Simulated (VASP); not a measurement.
All values below come from AM05 GGA, VASP's PBE PAW potentials (set 64) (plane waves; VASP).

VASP input:

**KPOINTS**
```
Automatic mesh
0
Gamma
10 10 10
0 0 0
```

POSCAR:
```
Be2C
1
   -0.0000000000     2.1583065402     2.1583065402
    2.1583065402    -0.0000000000     2.1583065402
    2.1583065402     2.1583065402     0.0000000000
Be C
2 1
Direct
  0.2500000000   0.2500000000   0.2500000000
  0.7500000000   0.7500000000   0.7500000000
  1.0000000000   1.0000000000   1.0000000000
```

### INCAR
```
ALGO=Normal
EDIFF=1E-7
ENCUT=520
GGA=AM
ISIF=2
ISMEAR=-5
LASPH=T
LCHARG=T
LEFG=T
LORBIT=11
LREAL=F
LWAVE=F
NEDOS=601
NELM=100
PREC=Accurate
SYSTEM=Be2C
```

POTCAR, in this order: Be C (PBE.64 set). Program: vasp_std.

Q: What does the run give for the energy per atom (σ→0), band gap (on the k-mesh)?

A: 
```json
{
 "energy per atom (σ→0)": "-6.014 eV/atom",
 "band gap (on the k-mesh)": "1.03 eV"
}
```

File OSZICAR:
```
...
DAV:   7    -0.180482783843E+02    0.44928E-01   -0.15388E-01  1064   0.300E+00    0.126E+00
DAV:   8    -0.180409444737E+02    0.73339E-02   -0.83903E-03   792   0.130E+00    0.160E-01
DAV:   9    -0.180409696867E+02   -0.25213E-04   -0.64203E-05  1240   0.781E-02    0.128E-01
DAV:  10    -0.180410389608E+02   -0.69274E-04   -0.22394E-04   856   0.106E-01    0.159E-02
DAV:  11    -0.180410333610E+02    0.55998E-05   -0.26347E-05   856   0.313E-02    0.616E-03
DAV:  12    -0.180410332049E+02    0.15607E-06   -0.29829E-06  1040   0.133E-02    0.133E-03
DAV:  13    -0.180410332228E+02   -0.17886E-07   -0.33632E-08   600   0.212E-03
   1 F= -.18041033E+02 E0= -.18041033E+02  d E =0.000000E+00
```

The compound is Be2C in the antifluorite structure. It was relaxed first.
